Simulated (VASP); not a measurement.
Method: RPBE GGA, VASP's PBE PAW potentials (set 64) (plane waves; VASP).

The input files of a VASP run:

### INCAR
```
LWAVE  =  .FALSE.
ALGO  =  Normal   ! blocked Davidson
SYSTEM  =  TlBr
LCHARG  =  .FALSE.
ENCUT  =  520   ! plane-wave cut-off (eV)
EDIFF  =  1E-7
LMAXMIX  =  4   ! l cut-off of mixed one-centre charges
SIGMA  =  0.05   ! width (eV)
NELM  =  100   ! most electronic steps
ISIF  =  2   ! forces and stress, cell fixed
LREAL  =  .FALSE.   ! projection in real space or not
PREC  =  Accurate
GGA  =  RP   ! RPBE
LASPH  =  .TRUE.
ISMEAR  =  0   ! Gaussian
```

### POSCAR
```
TlBr
1
    4.2838018580     0.0000000000     0.0000000000
    0.0000000000     4.2838018580     0.0000000000
    0.0000000000     0.0000000000     4.2838018580
Tl Br
1 1
Direct
  0.0000000000   0.0000000000   0.0000000000
  0.5000000000   0.5000000000   0.5000000000
```

### KPOINTS
```
K-points
0
G
6 6 6
0 0 0
```

POTCAR, in this order: Tl_d Br (PBE.64 set). Program: vasp_std.

Question: Predict the energy per atom (σ→0).

Answer: 
```
Property                        Value
---------------------  --------------
energy per atom (σ→0)  -2.512 eV/atom
```

### OSZICAR
```
...
DAV:   9    -0.502297171650E+01    0.48435E-04   -0.50759E-03   638   0.361E-01    0.134E-01
DAV:  10    -0.502364279418E+01   -0.67108E-03   -0.14651E-03   566   0.215E-01    0.440E-02
DAV:  11    -0.502364441416E+01   -0.16200E-05   -0.10036E-04   650   0.693E-02    0.121E-02
DAV:  12    -0.502365048515E+01   -0.60710E-05   -0.10590E-05   572   0.232E-02    0.348E-03
DAV:  13    -0.502365170479E+01   -0.12196E-05   -0.18440E-06   614   0.940E-03    0.158E-03
DAV:  14    -0.502365185905E+01   -0.15425E-06   -0.75087E-08   528   0.208E-03    0.554E-04
DAV:  15    -0.502365185245E+01    0.65977E-08   -0.30731E-08   304   0.114E-03
   1 F= -.50236519E+01 E0= -.50236519E+01  d E =-.143334E-10
```

The compound is TlBr in the CsCl type structure. This cell is one point of a volume scan, at 1.06 of the reference volume.
